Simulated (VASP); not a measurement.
Data:

```
CELL_PARAMETERS angstrom
      2.86280     0.00000     0.00000
      0.00000     2.86280     0.00000
      0.00000     0.00000     2.86280
ATOMIC_POSITIONS crystal
  Al 0.50000 0.50000 0.50000
  Ni 0.00000 0.00000 0.00000
```

All values below come from PBEsol GGA, VASP's PBE PAW potentials (set 64) (plane waves; VASP). Run with 480 eV cut-off, 16×16×16 Γ-centred mesh, first-order Methfessel-Paxton smearing of 0.10 eV, potentials Al Ni.

Each row applies one change to this cell, which was relaxed at other settings and keeps the small stress of the first row; at a fixed cut-off the stress holds a Pulay part, so it need not integrate to ΔE exactly. Stress is in GPa, positive when the cell is compressed.

```csv
change,ΔE (meV/atom),σxx,σyy,σzz,"largest shear component, with its sign (GPa)",largest force (eV/Å)
none,0.0,0.00,0.00,0.00,0.00,0.000
uniaxial strain of +0.5 % along z,0.2,-0.70,-0.70,-1.15,0.00,0.000
uniaxial strain of -0.5 % along z,0.2,0.70,0.70,1.22,0.00,0.000
uniaxial strain of +1.0 % along z,0.8,-1.40,-1.40,-2.23,0.00,0.000
uniaxial strain of -1.0 % along z,0.9,1.41,1.41,2.50,0.00,0.000
uniaxial strain of +1.5 % along z,1.8,-2.08,-2.08,-3.26,0.00,0.000
uniaxial strain of -1.5 % along z,2.1,2.14,2.14,3.83,0.00,0.000
uniaxial strain of +2.0 % along z,(withheld),(withheld),(withheld),(withheld),(withheld),(withheld)
uniaxial strain of -2.0 % along z,(withheld),(withheld),(withheld),(withheld),(withheld),(withheld)
uniaxial strain of +2.5 % along z,4.8,-3.37,-3.37,-5.24,0.00,0.000
uniaxial strain of -2.5 % along z,5.9,3.69,3.69,6.61,0.00,0.000
uniaxial strain of +3.0 % along z,6.9,-4.00,-4.00,-6.18,0.00,0.000
uniaxial strain of -3.0 % along z,8.5,4.51,4.51,8.04,0.00,0.000
```

Problem. What belongs in the gaps?

Solution. 
- uniaxial strain of -2.0 % along z, ΔE (meV/atom): 3.7
- uniaxial strain of -2.0 % along z, σxx: 2.90
- uniaxial strain of -2.0 % along z, σyy: 2.90
- uniaxial strain of -2.0 % along z, σzz: 5.21
- uniaxial strain of -2.0 % along z, largest shear component, with its sign (GPa): 0.00
- uniaxial strain of -2.0 % along z, largest force (eV/Å): 0.000
- uniaxial strain of +2.0 % along z, ΔE (meV/atom): 3.1
- uniaxial strain of +2.0 % along z, σxx: -2.73
- uniaxial strain of +2.0 % along z, σyy: -2.73
- uniaxial strain of +2.0 % along z, σzz: -4.27
- uniaxial strain of +2.0 % along z, largest shear component, with its sign (GPa): 0.00
- uniaxial strain of +2.0 % along z, largest force (eV/Å): 0.000

Failed runs and shear strains are left out.

The compound is NiAl in the CsCl type structure. The run is not spin-polarised, so no magnetic state was tried. The electron count is odd and the run is not spin-polarised, which forces a metal.
